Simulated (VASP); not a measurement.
Data:

```xyz
2
Lattice="-0.0490 2.4524 2.4524 2.4034 0.0000 2.4034 2.4524 2.4524 -0.0490" Properties=species:S:1:pos:R:3 pbc="T T T"
Y      0.0000     0.0000     0.0000
N      2.4034     2.4524     2.4034
```

Calculation: PBE GGA, VASP's PBE PAW potentials (set 64) (plane waves; VASP). Numerical set-up: 600 eV cut-off, 8×8×8 Γ-centred mesh, Gaussian smearing of 0.050 eV, potentials Y_sv N.

**Question.** Give the stress tensor in GPa (positive for a compressed cell).

**Answer.** 
```
-0.01   0.00   4.98
 0.00  -0.25   0.00
 4.98   0.00  -0.01
```
The pressure is its mean diagonal, -0.09 GPa.

The compound is YN in the rock salt structure. This cell was strained or had an atom moved on purpose.
